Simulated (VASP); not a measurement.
VASP runs on MnAs (NiAs type) share one base input (PBE GGA, plane waves, VASP's PBE PAW potentials (set 64)) and change the settings named in each case.

### KPOINTS
```
Regular mesh
0
gamma
 9 9 5
0 0 0
```

File POSCAR:
```
MnAs
3.720
  0.5000000000  -0.8660252688   0.0000000000
  0.5000000000   0.8660252688   0.0000000000
  0.0000000000   0.0000000000   1.5322580645
Mn As
2 2
Cartesian
  0.0000000000   0.0000000000   0.7661290323
  0.0000000000   0.0000000000   0.0000000000
  0.5000000000   0.2886756670   0.3830645161
  0.5000000000  -0.2886756670   1.1491935484
```

**INCAR**
```
ISIF = 2
MAGMOM = 3.6 3.6 0.0 0.0
EDIFF = 1E-6   ! SCF stop (eV)
SYSTEM = MnAs
ENCUT = 400
LORBIT = 10
LMAXMIX = 4
NELM = 100
PREC = Accurate
SIGMA = 0.1   ! width (eV)
LWAVE = F
LASPH = T   ! aspherical one-centre terms
ISMEAR = 1   ! Methfessel-Paxton
ISPIN = 2
LREAL = F   ! projection in real space or not
GGA = PE
ALGO = Normal   ! blocked Davidson
LCHARG = F
```

POTCAR, in this order: Mn_pv As (PBE.64 set). Program: vasp_std.

```json
[
 {"change": "base run", "E(σ→0) (eV/atom)": "-7.0520", "pressure (GPa)": "-4.58", "moment (μB)": "6.27", "−TS (eV)": "0.0006", "irreducible k-points": "36"},
 {"change": "KPOINTS 2×2×1 Γ-centred mesh", "E(σ→0) (eV/atom)": "-7.1200", "pressure (GPa)": "-6.27", "moment (μB)": "6.50", "−TS (eV)": "0.0030", "irreducible k-points": "2"},
 {"change": "KPOINTS 3×3×2 Γ-centred mesh", "E(σ→0) (eV/atom)": "-7.0314", "pressure (GPa)": "-6.16", "moment (μB)": "6.02", "−TS (eV)": "-0.0006", "irreducible k-points": "6"},
 {"change": "KPOINTS 5×5×3 Γ-centred mesh", "E(σ→0) (eV/atom)": "-7.0461", "pressure (GPa)": "-3.45", "moment (μB)": "6.56", "−TS (eV)": "-0.0033", "irreducible k-points": "10"},
 {"change": "KPOINTS 6×6×3 Γ-centred mesh", "E(σ→0) (eV/atom)": "-7.0381", "pressure (GPa)": "-4.08", "moment (μB)": "6.33", "−TS (eV)": "-0.0011", "irreducible k-points": "14"},
 {"change": "KPOINTS 7×7×4 Γ-centred mesh", "E(σ→0) (eV/atom)": "-7.0552", "pressure (GPa)": "-4.07", "moment (μB)": "6.35", "−TS (eV)": "0.0029", "irreducible k-points": "24"},
 {"change": "KPOINTS 10×10×6 Γ-centred mesh", "E(σ→0) (eV/atom)": "-7.0514", "pressure (GPa)": "-4.22", "moment (μB)": "6.33", "−TS (eV)": "-0.0022", "irreducible k-points": "56"},
 {"change": "KPOINTS 11×11×6 Γ-centred mesh", "E(σ→0) (eV/atom)": "-7.0516", "pressure (GPa)": "-3.95", "moment (μB)": "6.38", "−TS (eV)": "-0.0007", "irreducible k-points": "64"}
]
```
 The moments were started parallel, and other spin orders were not tried in this run.

Left out are runs that ran out of time, are held back, or changed the cell or the kind of run, fixed moments of cells without a moment, rows past the twelfth, gaps on odd meshes, pressures of charged cells and columns that move by less than the noise.

The compound is MnAs in the NiAs type structure. The cell was not relaxed at this level.
